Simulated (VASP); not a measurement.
These are PBEsol GGA, VASP's PBE PAW potentials (set 64) (plane waves; VASP) values and carry that method's errors.

VASP input:

INCAR:
```
! general
SYSTEM  = ZnSnO3
PREC    = Accurate
ENCUT   = 400
LREAL   = F   ! projection in real space or not
LASPH   = T   ! aspherical one-centre terms

! electronic loop
EDIFF   = 1E-6
NELM    = 100   ! most electronic steps
ALGO    = Normal   ! blocked Davidson
LMAXMIX = 4   ! l cut-off of mixed one-centre charges

! smearing
ISMEAR  = 0
SIGMA   = 0.01   ! width (eV)

! functional
GGA     = PS

! ions
ISIF    = 2   ! forces and stress, cell fixed

! output
LWAVE   = F
LCHARG  = F
```

**POSCAR**
```
ZnSnO3
1
    2.7257430000     1.5737090000     4.8306230000
   -2.7257430000     1.5737090000     4.8306230000
    0.0000000000    -3.1474180000     4.8306230000
Zn Sn O
2 2 6
Direct
  0.2840700000   0.2840700000   0.2840700000
  0.7840700000   0.7840700000   0.7840700000
  0.0018400000   0.0018400000   0.0018400000
  0.5018400000   0.5018400000   0.5018400000
  0.8927700000   0.2128100000   0.6071000000
  0.6071000000   0.8927700000   0.2128100000
  0.2128100000   0.6071000000   0.8927700000
  0.1071000000   0.7128100000   0.3927700000
  0.7128100000   0.3927700000   0.1071000000
  0.3927700000   0.1071000000   0.7128100000
```

**KPOINTS**
```
Automatic
0
Gamma
6 6 6
0.5 0.5 0.5
```

POTCAR, in this order: Zn Sn_d O (PBE.64 set). Program: vasp_std.

The resulting files:

OSZICAR:
```
       N       E                     dE             d eps       ncg     rms          rms(c)
DAV:   1     0.106999989203E+04    0.10700E+04   -0.35618E+04  3020   0.217E+03
DAV:   2     0.140179510924E+03   -0.92982E+03   -0.89670E+03  3048   0.611E+02
DAV:   3    -0.515972715861E+02   -0.19178E+03   -0.18739E+03  3148   0.239E+02
DAV:   4    -0.656605859831E+02   -0.14063E+02   -0.13861E+02  3552   0.709E+01
DAV:   5    -0.660953953349E+02   -0.43481E+00   -0.43307E+00  3464   0.129E+01    0.177E+01
DAV:   6    -0.578331955820E+02    0.82622E+01   -0.26479E+01  5300   0.978E+01    0.852E+00
DAV:   7    -0.585466463644E+02   -0.71345E+00   -0.92352E+00  3136   0.157E+01    0.609E+00
DAV:   8    -0.585487153883E+02   -0.20690E-02   -0.29331E+00  4512   0.123E+01    0.288E+00
DAV:   9    -0.583483381561E+02    0.20038E+00   -0.70319E-01  4920   0.113E+01    0.639E-01
DAV:  10    -0.583537526950E+02   -0.54145E-02   -0.12294E-01  3364   0.245E+00    0.170E-01
DAV:  11    -0.583541712711E+02   -0.41858E-03   -0.71122E-03  4104   0.125E+00    0.130E-01
DAV:  12    -0.583541111971E+02    0.60074E-04   -0.15954E-03  3896   0.398E-01    0.277E-02
DAV:  13    -0.583541318517E+02   -0.20655E-04   -0.18337E-04  3280   0.861E-02    0.895E-03
DAV:  14    -0.583541326988E+02   -0.84712E-06   -0.15120E-05  3784   0.429E-02    0.667E-03
DAV:  15    -0.583541326552E+02    0.43663E-07   -0.32819E-06  2544   0.243E-02
   1 F= -.58354133E+02 E0= -.58354133E+02  d E =-.294770E-13
```

OUTCAR:
```
------------------------ aborting loop because EDIFF is reached ----------------------------------------
  FORCE on cell =-STRESS in cart. coord.  units (eV):
  Direction    XX          YY          ZZ          XY          YZ          ZX
  --------------------------------------------------------------------------------------
  Total      -15.4076608    -15.4076714    -14.1228741      0.0000000      0.0000000      0.0000000
  in kB     -198.5562496   -198.5563872   -181.9993936      0.0000000      0.0000000      0.0000000
  external PRESSURE =    -193.0373435 kB  Pullay stress =       0.0000000 kB
  volume of cell :      124.33
      direct lattice vectors                 reciprocal lattice vectors
     2.725743000  1.573709000  4.830623000     0.183436223  0.105906916  0.069004212
    -2.725743000  1.573709000  4.830623000    -0.183436223  0.105906916  0.069004212
     0.000000000 -3.147418000  4.830623000     0.000000000 -0.211813832  0.069004212
  FREE ENERGIE OF THE ION-ELECTRON SYSTEM (eV)
  ---------------------------------------------------
  free  energy   TOTEN  =       -58.3541326552 eV

  energy  without entropy=      -58.3541326552  energy(sigma->0) =      -58.35413266
```
(Selected blocks of OUTCAR.)

At this cut-off the stress carries a Pulay error, which pulls relaxed volumes low.

The structure comes from a computed database's ZnSnO3 entry; how it stands against other phases isn't given here. The cell was not relaxed at this level.
